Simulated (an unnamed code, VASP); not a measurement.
## Two plane-wave programs on AlHg

Contents of INCAR:

```
PREC = Accurate
ENCUT = 520
EDIFF = 1E-6
ISMEAR = -1
SIGMA = 0.05
LREAL = False
LASPH = True
NELM = 100
ALGO = Normal
ISIF = 2
LWAVE = False
LCHARG = False
GGA = PE
IBRION = 2
NSW = 60
EDIFFG = -0.005
```

File KPOINTS:

```
Automatic mesh
0
Gamma
  8 8 8
```

Contents of POSCAR:

```
AlHg
1.0
   -0.0613706000      3.0685300000      3.0685300000
    3.0685300000     -0.0613706000      3.0685300000
    3.0071594000      3.0071594000      0.0000000000
Al Hg
1 1
Direct
    0.0000000000      0.0000000000      0.0000000000
    0.7500000000      0.7500000000      0.7500000000
```

input.yaml

```yaml
crystal:
  lattice:
    - [-0.0613706, 3.06853, 3.06853]
    - [3.06853, -0.0613706, 3.06853]
    - [3.0071594, 3.0071594, 0.0]
  atoms:
    - { symbol: Al, position: [0.0, 0.0, 0.0] }
    - { symbol: Hg, position: [0.75, 0.75, 0.75] }
hamiltonian:
  xc: pbe
  pseudopotentials: { kind: paw }
kpoints:
  mp_grid: { grid: [8, 8, 8] }
scf:
  occupations: { method: fermi_dirac, width: 0.05 }
output:
  forces: true
  stress: true
  eigenvalues: true
relax:
  f_tol: 0.01
  max_steps: 40
```

Change from the starting cell: strain = -0.04.

Alike in both runs: task relaxation of the atoms; functional PBE; k mesh 8 × 8 × 8; occupations fermi-dirac, width 0.05 eV; no spin polarisation.

|  | VASP | unnamed code |
| --- | --- | --- |
| version | VASP 6.6.1 | unnamed code |
| potentials or method | VASP PAW PBE potentials, release 64 (Al, Hg) | unnamed-code PAW |
| plane-wave cutoff (eV) | 520 | 420 |
| valence electrons in the cell | 15 | 23 |

```csv
,VASP,unnamed code,unnamed code less VASP
"gap on the k mesh at the Fermi level, each at its own relaxed structure (eV)",none,none,-
energy change over the relaxation (meV/atom),-6,-6,+0.1
```

A gap of «none» marks a metal or a gap that the smearing closes. The two sets of potentials don't hold the same shells in valence.

 The runs have no spin-orbit coupling, so splittings on Hg are missing.

How long it took:

|  | VASP | unnamed code |
| --- | --- | --- |
| wall time | not given | 10 s |
| run on | 1 core | 2 threads |
| processor | AMD EPYC 9R45 (Zen 5) | Arm Neoverse V2 |
| launch command | `mpirun -np 1 vasp_std > vasp.out` | `dft run input.yaml --threads 2 --pin off --max-ram 5632MiB --backend cpu --events-out ev --progress --plain --runs-dir out` |

Each run was timed once on a host shared with other jobs, which can slow it. The unnamed code's time covers its whole relaxation, of 4 steps. The unnamed code was a development build.
